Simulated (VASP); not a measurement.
A run of VASP 6.6.1 is set up as follows.

Contents of INCAR:

```
SYSTEM = Mn3PbF
  PREC = Accurate
  ENCUT = 520
  EDIFF = 1E-6
  ISMEAR = 0
  SIGMA = 0.1
  LREAL = .FALSE.
  LASPH = .TRUE.
  NELM = 150
  ALGO = Fast
  ISIF = 2
  LWAVE = .FALSE.
  LCHARG = .TRUE.
  ISPIN = 2
  MAGMOM = 4 4 4 0 0
  LORBIT = 11
  LMAXMIX = 4
  GGA = PE
  LELF = .TRUE.
  LVHAR = .TRUE.
  NBANDS = 42
```

Contents of KPOINTS:

```
Automatic mesh
0
G
  4 4 4
  0 0 0
```

POSCAR

```
Mn3PbF
1.0
    4.1432917800      0.0000000000      0.0000000000
    0.0000000000      4.1432917800      0.0000000000
    0.0000000000      0.0000000000      4.1432917800
Mn Pb F
3 1 1
Direct
    0.5000000000      0.5000000000      0.0000000000
    0.0000000000      0.5000000000      0.5000000000
    0.5000000000      0.0000000000      0.5000000000
    0.0000000000      0.0000000000      0.0000000000
    0.5000000000      0.5000000000      0.5000000000
```

Potentials or basis: VASP PAW PBE potentials, release 64 (Mn_pv, Pb_d, F).

Command:

```console
$ cat potpaw_PBE.64/Mn_pv/POTCAR potpaw_PBE.64/Pb_d/POTCAR potpaw_PBE.64/F/POTCAR > POTCAR
$ mpirun -np 1 vasp_std > vasp.out
```

(1) Predict the pressure.

(2) Estimate the band gap on the k mesh.

(3) Estimate the site moments.

Answers

(1) 18.7 GPa.

(2) none (metal or under the smearing width).

(3) Mn +3.61; Pb -0.07; F +0.15 μB.

Caveat: the k mesh is coarse (spacing up to 0.38 Å⁻¹), so the values aren't converged; so large a pressure means that the cell lies far from this level's equilibrium, or that cutoff or potentials fall short; semilocal functionals often make such compounds metallic where correlation or magnetic order opens a gap, which also shifts bond lengths.

The PBE single point behind this (5 atoms in its input) took 40 s of wall time on one MPI rank of AMD EPYC 9R14 (Zen 4). The host was shared with other jobs.
